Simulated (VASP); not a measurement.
Computed with PBE GGA, VASP's PBE PAW potentials (set 64) (plane waves; VASP).

Input for VASP

### POSCAR
```
Ge(100) slab
1
    4.0706487112     0.0000000000     0.0000000000
    0.0000000000     4.0706487112    -0.0000000000
   -0.0000000000    -0.0000000000    32.5321427141
Ge
12
Direct
  0.2500000000   0.5000000000   0.2566850000
  0.2500000000   0.0000000000   0.3009240000
  0.7500000000   0.0000000000   0.3451630000
  0.7500000000   0.5000000000   0.3894020000
  0.2500000000   0.5000000000   0.4336410000
  0.2500000000   0.0000000000   0.4778800000
  0.7500000000   0.0000000000   0.5221200000
  0.7500000000   0.5000000000   0.5663590000
  0.2500000000   0.5000000000   0.6105980000
  0.2500000000   0.0000000000   0.6548370000
  0.7500000000   0.0000000000   0.6990760000
  0.7500000000   0.5000000000   0.7433150000
```

**INCAR**
```
# general
SYSTEM =Ge(100) slab
PREC   =Normal
ENCUT  =400   # plane-wave cut-off (eV)
LREAL  =F   # projection in real space or not
LASPH  =T   # aspherical one-centre terms

# electronic loop
EDIFF  =1E-5   # SCF stop (eV)
NELM   =100
NELMIN =4
ALGO   =Normal   # blocked Davidson
LMAXMIX=4   # l cut-off of mixed one-centre charges

# smearing
ISMEAR =1
SIGMA  =0.1   # width (eV)

# functional
GGA    =PE   # PBE

# ions
IBRION =2
NSW    =50   # most ionic steps
ISIF   =2   # forces and stress, cell fixed
EDIFFG =-0.03

# output
LWAVE  =T
LCHARG =F

# other
LDIPOL =T
IDIPOL =3
DIPOL  =0.5 0.5 0.5
```

### KPOINTS
```
K-points
0
gamma
7 7 1
0 0 0
```

POTCAR, in this order: Ge_d (PBE.64 set). Program: vasp_std.

Output

File OUTCAR:
```
 ion  position               nearest neighbor table
   1  0.250  0.500  0.257-   2 2.49   2 2.49
   2  0.250  0.000  0.301-   3 2.49   3 2.49   1 2.49   1 2.49
   3  0.750  0.000  0.345-   2 2.49   4 2.49   4 2.49   2 2.49
   4  0.750  0.500  0.389-   3 2.49   3 2.49   5 2.49   5 2.49
   5  0.250  0.500  0.434-   6 2.49   6 2.49   4 2.49   4 2.49
   6  0.250  0.000  0.478-   5 2.49   5 2.49   7 2.49   7 2.49
   7  0.750  0.000  0.522-   8 2.49   8 2.49   6 2.49   6 2.49
   8  0.750  0.500  0.566-   7 2.49   7 2.49   9 2.49   9 2.49
   9  0.250  0.500  0.611-  10 2.49  10 2.49   8 2.49   8 2.49
  10  0.250  0.000  0.655-   9 2.49  11 2.49   9 2.49  11 2.49
  11  0.750  0.000  0.699-  10 2.49  10 2.49  12 2.49  12 2.49
  12  0.750  0.500  0.743-  11 2.49  11 2.49
  LATTYP: Found a simple tetragonal cell.
 ALAT       =     4.0706487112
 C/A-ratio  =     7.9918816440
 Subroutine PRICEL returns:
 Original cell was already a primitive cell.
 Subroutine GETGRP returns: Found  8 space group operations
The static configuration has the point symmetry C_2h.
 The point group associated with its full space group is D_2h.
The dynamic configuration has the point symmetry C_2h.
 Subroutine INISYM returns: Found  8 space group operations
 Subroutine IBZKPT returns following result:
 Found     16 irreducible k-points:
...
```

### OSZICAR
```
       N       E                     dE             d eps       ncg     rms          rms(c)
DAV:   1     0.197071130644E+04    0.19707E+04   -0.73851E+04  4040   0.317E+03
DAV:   2     0.337608413440E+03   -0.16331E+04   -0.15846E+04  3592   0.870E+02
DAV:   3    -0.154406362798E+02   -0.35305E+03   -0.34386E+03  3892   0.233E+02
DAV:   4    -0.502030515661E+02   -0.34762E+02   -0.34314E+02  3800   0.845E+01
DAV:   5    -0.518515179492E+02   -0.16485E+01   -0.16439E+01  3996   0.209E+01    0.738E+00
DAV:   6    -0.514471818808E+02    0.40434E+00   -0.11318E+00  3840   0.124E+01    0.408E+00
DAV:   7    -0.515975497796E+02   -0.15037E+00   -0.19327E+00  4392   0.412E+01    0.218E+00
DAV:   8    -0.512233781362E+02    0.37417E+00   -0.11544E+00  4184   0.113E+01    0.457E-01
DAV:   9    -0.512539675610E+02   -0.30589E-01   -0.33773E-01  3920   0.579E+00    0.422E-01
DAV:  10    -0.512632101701E+02   -0.92426E-02   -0.11289E-01  3596   0.316E+00    0.355E-01
DAV:  11    -0.512640712337E+02   -0.86106E-03   -0.14704E-02  4104   0.135E+00    0.305E-01
DAV:  12    -0.512643336845E+02   -0.26245E-03   -0.46163E-03  3876   0.148E+00    0.174E-01
DAV:  13    -0.512642336074E+02    0.10008E-03   -0.35456E-03  4152   0.104E+00    0.996E-02
DAV:  14    -0.512644480718E+02   -0.21446E-03   -0.22278E-03  3672   0.621E-01    0.870E-02
DAV:  15    -0.512645009027E+02   -0.52831E-04   -0.69695E-04  4056   0.159E-01    0.716E-02
DAV:  16    -0.512645251710E+02   -0.24268E-04   -0.91414E-05  3708   0.218E-01    0.383E-02
DAV:  17    -0.512646665423E+02   -0.14137E-03   -0.33454E-04  3880   0.341E-01    0.272E-02
DAV:  18    -0.512646979335E+02   -0.31391E-04   -0.63991E-05  3296   0.141E-01    0.241E-02
DAV:  19    -0.512647208668E+02   -0.22933E-04   -0.14262E-05  2308   0.127E-01    0.120E-02
DAV:  20    -0.512648879656E+02   -0.16710E-03   -0.10064E-04  3720   0.351E-01    0.982E-03
DAV:  21    -0.512648910623E+02   -0.30967E-05   -0.43610E-05  2800   0.654E-02
   1 F= -.51264891E+02 E0= -.51264023E+02  d E =-.512649E+02
       N       E                     dE             d eps       ncg     rms          rms(c)
DAV:   1    -0.512671253124E+02   -0.22373E-02   -0.15493E+00  3660   0.415E+00    0.991E-02
DAV:   2    -0.512697983756E+02   -0.26731E-02   -0.28155E-02  4220   0.841E-01    0.424E-02
DAV:   3    -0.512700777896E+02   -0.27941E-03   -0.32332E-03  3744   0.574E-01    0.295E-02
DAV:   4    -0.512701052314E+02   -0.27442E-04   -0.38235E-04  3780   0.356E-01    0.164E-02
DAV:   5    -0.512701483455E+02   -0.43114E-04   -0.32900E-04  3544   0.145E-01    0.110E-02
DAV:   6    -0.512701575161E+02   -0.91706E-05   -0.27278E-05  2544   0.684E-02
   2 F= -.51270158E+02 E0= -.51269613E+02  d E =-.526645E-02
       N       E                     dE             d eps       ncg     rms          rms(c)
DAV:   1    -0.512704821968E+02   -0.33385E-03   -0.38511E-01  3656   0.206E+00    0.482E-02
DAV:   2    -0.512711506564E+02   -0.66846E-03   -0.70948E-03  4544   0.409E-01    0.198E-02
DAV:   3    -0.512712077672E+02   -0.57111E-04   -0.69889E-04  3376   0.263E-01    0.146E-02
DAV:   4    -0.512712128676E+02   -0.51004E-05   -0.90711E-05  3244   0.172E-01
   3 F= -.51271213E+02 E0= -.51270811E+02  d E =-.632181E-02
       N       E                     dE             d eps       ncg     rms          rms(c)
DAV:   1    -0.512712593474E+02   -0.51580E-04   -0.62740E-03  3644   0.273E-01    0.768E-03
DAV:   2    -0.512712757218E+02   -0.16374E-04   -0.16460E-04  3768   0.103E-01    0.486E-03
DAV:   3    -0.512712771062E+02   -0.13844E-05   -0.18326E-05  2112   0.755E-02    0.373E-03
DAV:   4    -0.512712782634E+02   -0.11573E-05   -0.52306E-06  1820   0.286E-02
   4 F= -.51271278E+02 E0= -.51270892E+02  d E =-.638720E-02
       N       E                     dE             d eps       ncg     rms          rms(c)
DAV:   1    -0.512712972112E+02   -0.20105E-04   -0.23535E-02  3660   0.510E-01    0.117E-02
DAV:   2    -0.512713378417E+02   -0.40631E-04   -0.42960E-04  4072   0.103E-01    0.487E-03
DAV:   3    -0.512713411845E+02   -0.33428E-05   -0.42702E-05  2504   0.751E-02    0.366E-03
DAV:   4    -0.512713416060E+02   -0.42149E-06   -0.60774E-06  1888   0.453E-02
   5 F= -.51271342E+02 E0= -.51270984E+02  d E =-.645054E-02
       N       E                     dE             d eps       ncg     rms          rms(c)
DAV:   1    -0.512715584828E+02   -0.21730E-03   -0.21373E-01  3652   0.168E+00    0.329E-02
DAV:   2    -0.512719698619E+02   -0.41138E-03   -0.42098E-03  4492   0.287E-01    0.143E-02
DAV:   3    -0.512719764925E+02   -0.66305E-05   -0.90009E-05  3680   0.785E-02    0.920E-03
DAV:   4    -0.512719771749E+02   -0.68243E-06   -0.12144E-05  1808   0.865E-02
   6 F= -.51271977E+02 E0= -.51271638E+02  d E =-.635569E-03
       N       E                     dE             d eps       ncg     rms          rms(c)
DAV:   1    -0.512720566545E+02   -0.80162E-04   -0.26058E-02  3644   0.591E-01    0.113E-02
DAV:   2    -0.512721079027E+02   -0.51248E-04   -0.52740E-04  4520   0.102E-01    0.539E-03
DAV:   3    -0.512721088518E+02   -0.94907E-06   -0.12975E-05  1872   0.491E-02    0.337E-03
DAV:   4    -0.512721089589E+02   -0.10705E-06   -0.29967E-06  1732   0.460E-02
   7 F= -.51272109E+02 E0= -.51271777E+02  d E =-.767353E-03
       N       E                     dE             d eps       ncg     rms          rms(c)
DAV:   1    -0.512720301184E+02    0.78733E-04   -0.10346E-01  3652   0.117E+00    0.224E-02
DAV:   2    -0.512722281998E+02   -0.19808E-03   -0.20291E-03  4488   0.199E-01    0.101E-02
DAV:   3    -0.512722313499E+02   -0.31501E-05   -0.43683E-05  2940   0.613E-02    0.645E-03
DAV:   4    -0.512722316658E+02   -0.31584E-06   -0.66124E-06  1748   0.596E-02
   8 F= -.51272232E+02 E0= -.51271916E+02  d E =-.890060E-03
       N       E                     dE             d eps       ncg     rms          rms(c)
DAV:   1    -0.512721616751E+02    0.69675E-04   -0.25745E-01  3640   0.160E+00    0.329E-02
DAV:   2    -0.512726404701E+02   -0.47879E-03   -0.48887E-03  4304   0.267E-01    0.144E-02
DAV:   3    -0.512726500945E+02   -0.96244E-05   -0.12185E-04  3644   0.781E-02    0.101E-02
DAV:   4    -0.512726504981E+02   -0.40366E-06   -0.11234E-05  1864   0.796E-02
   9 F= -.51272650E+02 E0= -.51272374E+02  d E =-.418832E-03
```

### OUTCAR
```
------------------------ aborting loop because EDIFF is reached ----------------------------------------
  FORCE on cell =-STRESS in cart. coord.  units (eV):
  Direction    XX          YY          ZZ          XY          YZ          ZX
  --------------------------------------------------------------------------------------
  Total       -2.2831236     -0.6690649     -0.0482569      0.0000000      0.0000000      0.0000000
  in kB       -6.7857847     -1.9885611     -0.1434266      0.0000000      0.0000000      0.0000000
  external PRESSURE =      -2.9725908 kB  Pullay stress =       0.0000000 kB
  volume of cell :      539.06
      direct lattice vectors                 reciprocal lattice vectors
     4.070648711  0.000000000  0.000000000     0.245661090  0.000000000  0.000000000
     0.000000000  4.070648711  0.000000000     0.000000000  0.245661090  0.000000000
     0.000000000  0.000000000 32.532142714     0.000000000  0.000000000  0.030738830
 POSITION                                       TOTAL-FORCE (eV/Angst)
 -----------------------------------------------------------------------------------
      1.01766      2.03532      8.32272         0.000000      0.000000     -0.015461
      1.01766      4.07065      9.79843         0.000000     -0.000000     -0.017691
      3.05299      0.00000     11.23425        -0.000000      0.000000     -0.027055
      3.05299      2.03532     12.66932         0.000000      0.000000     -0.008654
      1.01766      2.03532     14.10105         0.000000     -0.000000      0.007113
      1.01766      0.00000     15.54716         0.000000      0.000000      0.009034
      3.05299      0.00000     16.98499         0.000000      0.000000     -0.009034
      3.05299      2.03532     18.43109         0.000000      0.000000     -0.007113
      1.01766      2.03532     19.86282         0.000000     -0.000000      0.008654
      1.01766      0.00000     21.29789         0.000000      0.000000      0.027055
      3.05299      0.00000     22.73371         0.000000      0.000000      0.017691
      3.05299      2.03532     24.20942         0.000000      0.000000      0.015461
 -----------------------------------------------------------------------------------
    total drift:                               -0.000000      0.000000     -0.000000
  FREE ENERGIE OF THE ION-ELECTRON SYSTEM (eV)
  ---------------------------------------------------
  free  energy   TOTEN  =       -51.2726504981 eV

  energy  without entropy=      -51.2718201624  energy(sigma->0) =      -51.27237372

 reached required accuracy - stopping structural energy minimisation
```
(Selected blocks of OUTCAR.)

### CONTCAR
```
Ge(100) slab
   1.00000000000000
     4.0706487111999996    0.0000000000000000    0.0000000000000000
     0.0000000000000000    4.0706487111999996    0.0000000000000000
     0.0000000000000000    0.0000000000000000   32.5321427140999972
  Ge
    12
Direct
     0.2500000000000000    0.5000000000000000    0.2558307576335345
     0.2500000000000000    1.0000000000000000    0.3011923910366734
     0.7500000000000000    0.0000000000000000    0.3453277251127754
     0.7500000000000000    0.5000000000000000    0.3894400266728149
     0.2500000000000000    0.5000000000000000    0.4334497423276834
     0.2500000000000000    0.0000000000000000    0.4779013740132449
     0.7500000000000000    0.0000000000000000    0.5220986259867550
     0.7500000000000000    0.5000000000000000    0.5665502576723167
     0.2500000000000000    0.5000000000000000    0.6105599733271851
     0.2500000000000000    0.0000000000000000    0.6546722748872247
     0.7500000000000000    0.0000000000000000    0.6988076089633266
     0.7500000000000000    0.5000000000000000    0.7441692423664655
```

The cell is a thin slab with vacuum, built from Ge (diamond): (100) face.
